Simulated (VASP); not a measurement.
**VASP 6.6.1 run: TlSnF3**

INCAR

```
EDIFF = 1E-7
LASPH = .TRUE.
ISIF = 2
IBRION = -1
ENCUT = 520
LREAL = .FALSE.
METAGGA = RTPSS
PREC = Accurate
SIGMA = 0.02
LWAVE = .FALSE.
NBANDS = 26
NELM = 120
LCHARG = .FALSE.
NSW = 0
ISMEAR = -1
```

KPOINTS

```
KPOINTS created by Atomic Simulation Environment
0
Gamma
6 6 6
0 0 0
```

POSCAR

```
Tl Sn F
 1.0000000000000000
     4.6280293924000002    0.0000000000000000    0.0000000000000000
     0.0000000000000000    4.6280293924000002    0.0000000000000000
     0.0000000000000000    0.0000000000000000    4.6280293924000002
 Tl  Sn  F
   1   1   3
Cartesian
  0.0000000000000000  0.0000000000000000  0.0000000000000000
  2.3140146961999997  2.3140146961999997  2.3140146961999997
  2.3140146961999997  2.3140146961999997  0.0000000000000000
  2.3140146961999997  0.0000000000000000  2.3140146961999997
  0.0000000000000000  2.3140146961999997  2.3140146961999997
```

The recommended PBE PAW datasets give the neutral cell 48 valence electrons.

Command

```
mpirun -np 1 vasp_std
```

OSZICAR

```
N       E                     dE             d eps       ncg     rms          rms(c)
DAV:   1     0.677743274517E+03    0.67774E+03   -0.25144E+04  1040   0.230E+03
DAV:   2     0.142680942386E+03   -0.53506E+03   -0.52664E+03  1184   0.684E+02
DAV:   3     0.421005991992E+02   -0.10058E+03   -0.97547E+02  1282   0.257E+02
DAV:   4     0.346388145772E+02   -0.74618E+01   -0.72944E+01  1204   0.672E+01
DAV:   5     0.343247299072E+02   -0.31408E+00   -0.30525E+00  1344   0.125E+01    0.862E+00
DAV:   6     0.339628577932E+02   -0.36187E+00   -0.12585E+02  1136   0.143E+02    0.829E+00
DAV:   7     0.348412552111E+02    0.87840E+00   -0.16489E+00  1306   0.123E+01    0.517E+00
DAV:   8     0.350416875981E+02    0.20043E+00   -0.77890E+00  1340   0.177E+01    0.352E+00
DAV:   9     0.351366666585E+02    0.94979E-01   -0.50871E-01  1250   0.551E+00    0.230E+00
DAV:  10     0.351596765763E+02    0.23010E-01   -0.94435E-01  1436   0.846E+00    0.856E-01
DAV:  11     0.351589608586E+02   -0.71572E-03   -0.52695E-02  1086   0.196E+00    0.712E-01
DAV:  12     0.351639685772E+02    0.50077E-02   -0.19905E-02  1294   0.151E+00    0.339E-01
DAV:  13     0.351647524763E+02    0.78390E-03   -0.75021E-03  1472   0.676E-01    0.912E-02
DAV:  14     0.351645801451E+02   -0.17233E-03   -0.15004E-03  1516   0.321E-01    0.324E-02
DAV:  15     0.351645599888E+02   -0.20156E-04   -0.52389E-05  1256   0.765E-02    0.292E-02
DAV:  16     0.351645709729E+02    0.10984E-04   -0.37755E-05  1446   0.579E-02    0.104E-02
DAV:  17     0.351645704178E+02   -0.55507E-06   -0.45913E-06  1340   0.220E-02    0.255E-03
DAV:  18     0.351645706614E+02    0.24356E-06   -0.69965E-07  1228   0.759E-03    0.103E-03
DAV:  19     0.351645705927E+02   -0.68641E-07   -0.18788E-07   766   0.297E-03
   1 F= 0.35164571E+02 E0= 0.35164573E+02  d E =-.478438E-05
```

Standard output (part)

```
POSCAR found type information on POSCAR TlSnF
 POSCAR found :  3 types and       5 ions
 LDA part: xc-table for (None), standard interpolation
 POSCAR, INCAR and KPOINTS ok, starting setup
 WAVECAR not read
 entering main loop
```

From OUTCAR

```
k-points           NKPTS =     20   k-points in BZ     NKDIM =     20   number of bands    NBANDS=     26

   NELECT =      48.0000    total number of electrons

   dimension x,y,z NGX =    36 NGY =   36 NGZ =   36
   dimension x,y,z NGXF=    72 NGYF=   72 NGZF=   72

  energy-cutoff  :      520.00
  volume of cell :       99.13
      direct lattice vectors                 reciprocal lattice vectors
     4.628029392  0.000000000  0.000000000     0.216074686  0.000000000  0.000000000
     0.000000000  4.628029392  0.000000000     0.000000000  0.216074686  0.000000000
     0.000000000  0.000000000  4.628029392     0.000000000  0.000000000  0.216074686

 k-points in reciprocal lattice and weights: KPOINTS created by Atomic Simulation Env
   0.00000000  0.00000000  0.00000000       0.005
   0.16666667  0.00000000  0.00000000       0.028
   0.33333333  0.00000000  0.00000000       0.028
   0.50000000  0.00000000  0.00000000       0.014
   0.16666667  0.16666667  0.00000000       0.056
   0.33333333  0.16666667  0.00000000       0.111
   0.50000000  0.16666667  0.00000000       0.056
   0.33333333  0.33333333  0.00000000       0.056
   ...

 E-fermi :   5.1166

 k-point     1 :       0.0000    0.0000    0.0000
  band No.  band energies     occupation
      1     -20.5807      2.00000
      2     -20.4928      2.00000
      3     -20.4928      2.00000
      4     -17.2809      2.00000
      5     -17.2809      2.00000
      6     -17.2809      2.00000
      7     -16.9780      2.00000
      8     -16.9780      2.00000
      9      -7.9425      2.00000
     10      -7.9425      2.00000
     11      -7.9119      2.00000
     12      -7.9119      2.00000
     13      -7.9119      2.00000
     14      -2.7862      2.00000
     15      -2.7862      2.00000
     16      -2.7862      2.00000
     17      -2.3557      2.00000
     18      -0.8741      2.00000
     19      -0.8741      2.00000
     20      -0.8741      2.00000
     21      -0.7881      2.00000
     22      -0.7881      2.00000
     23      -0.7881      2.00000
     24       0.0733      2.00000
     25       7.7091      0.00000
     26       7.7091      0.00000

 k-point     2 :       0.1667    0.0000    0.0000
  band No.  band energies     occupation
      1     -20.5669      2.00000
      2     -20.4909      2.00000
      3     -20.4686      2.00000
      4     -17.2817      2.00000
      5     -17.2817      2.00000
      6     -17.2807      2.00000
      7     -17.0384      2.00000
      8     -16.9775      2.00000
      9      -7.9455      2.00000
     10      -7.9343      2.00000
     11      -7.9177      2.00000
     12      -7.9177      2.00000
     13      -7.9117      2.00000
     14      -3.0390      2.00000
     15      -2.7410      2.00000
     16      -2.7410      2.00000
     17      -2.5092      2.00000
     18      -0.8852      2.00000
     19      -0.8852      2.00000
     20      -0.7984      2.00000
     21      -0.7937      2.00000
     22      -0.7937      2.00000
     23      -0.6145      2.00000
     24       0.6218      2.00000
     25       6.9940      0.00000
     26       7.7050      0.00000

 ...

  Total        0.5257881      0.5257881      0.5257881      0.0000000      0.0000000     -0.0000000
  in kB        8.4983187      8.4983187      8.4983187      0.0000000      0.0000000     -0.0000000
  external PRESSURE =       8.4983187 kB  Pullay stress =       0.0000000 kB

 POSITION                                       TOTAL-FORCE (eV/Angst)
 -----------------------------------------------------------------------------------
      0.00000      0.00000      0.00000         0.000000      0.000000      0.000000
      2.31401      2.31401      2.31401         0.000000      0.000000      0.000000
      2.31401      2.31401      0.00000         0.000000      0.000000      0.000000
      2.31401      0.00000      2.31401         0.000000      0.000000      0.000000
      0.00000      2.31401      2.31401         0.000000      0.000000      0.000000
 -----------------------------------------------------------------------------------
    total drift:                                0.000000      0.000000      0.000000

  FREE ENERGIE OF THE ION-ELECTRON SYSTEM (eV)
  ---------------------------------------------------
  free  energy   TOTEN  =        35.1645705927 eV

  energy  without entropy=       35.1645753771  energy(sigma->0) =       35.16457298
```

It converged. Results: gap between bands v and c on the k mesh 0.29 eV; least direct gap on the k mesh 1.53 eV; pressure 0.8 GPa. Band v is the last that the valence electrons fill when counted band by band, and c is the next.

On sound settings PBE gives a gap of 0.36 eV on its mesh and a pressure of 3.1 GPa for the intended cell.

The run took about 3 min on one core of a shared host (Intel Xeon Platinum 8488C) and held 0.24 GiB at most.
